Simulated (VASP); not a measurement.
## CsHgS: single point with PBE

The system is CsHgS.

```xyz
3
Lattice="4.9121 0.0000 0.0000 -2.4560 4.2540 0.0000 0.0000 0.0000 5.2002" Properties=species:S:1:pos:R:3 pbc="T T T"
Cs    0.0000    0.0000    0.0000
Hg    2.4560    1.4180    2.6001
S     0.0000    2.8360    2.6001
```

The cell was built by a generator and needn't be a form met in nature.

The cell isn't the ideal one: species swapped into the YCuSi type (P-6m2, No. 187).

| Item | Value |
| --- | --- |
| Program | VASP 6.6.1 |
| Task | single point |
| Functional | PBE |
| Potentials or basis | VASP PAW PBE potentials, release 64 (Cs_sv, Hg, S) |
| Cutoff | 520 eV |
| k mesh | 12 × 12 × 10 |
| Occupations | gaussian, width 0.1 eV |
| Spin | no spin polarisation |

The pressure is 0.1 GPa and the band gap on the k mesh is none (metal or under the smearing width).

Stress tensor (GPa, compression positive):
```
0.08 0.00 0.00
0.00 0.08 0.00
0.00 0.00 0.00
```

Levels at points of the mesh, in eV from the Fermi level:
```
           k point  band 10  band 11  band 12  band 13  band 14  band 15  band 16  band 17  band 18  band 19
(0.00, 0.00, 0.00)    -6.72    -3.01    -1.96    -1.76    -1.76     2.13     3.58     3.58     4.50     5.08
(0.50, 0.00, 0.00)    -6.48    -5.00    -2.41    -1.91    -0.13     2.45     2.94     3.62     5.01     5.51
(0.00, 0.00, 0.50)    -6.67    -2.82    -2.39    -1.69    -1.69     1.71     3.09     3.09     4.01     4.01
(0.50, 0.00, 0.50)    -6.42    -4.89    -2.63    -1.98     0.18     1.03     4.56     5.14     5.32     5.88
```

Run time: 3.8 min on 1 thread of Intel(R) Xeon(R) Platinum 8259CL CPU @ 2.50GHz (Skylake/Cascade Lake), on a shared host, peak memory 0.43 GiB.

Spin-orbit coupling is left out, which matters for the levels of Cs, Hg.
